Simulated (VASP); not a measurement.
A 63-atom supercell of BN (zinc blende) holds Si on the N site with a neighbouring B vacancy in charge state -1. It is relaxed twice with PBE, with the total moment held at 1 and at 3 μB. The energies are single points on these two geometries, without further relaxation, computed with HSE06 screened hybrid, VASP's PBE PAW potentials (set 64) (plane waves; VASP). Run with PREC = Normal, LREAL = Auto, ISYM = 0, NELECT = 253.0, EDIFF = 1E-5, 400 eV cut-off, 1×1×1 Γ-centred mesh, Gaussian smearing of 0.050 eV, potentials B N Si.

The cell is charged, with a uniform compensating background. The supercell is sampled at Γ alone, which is coarse: total energies, pressure and levels can be off, energies of defects by several tenths of an eV.

Q: Which spin state lies lower, and by how much?

A: The state with 1 μB lies lower, by 1.72 eV.

The cell is a supercell with a defect, built from BN (zinc blende). The cell's shape and the atomic positions come from PBE relaxations.
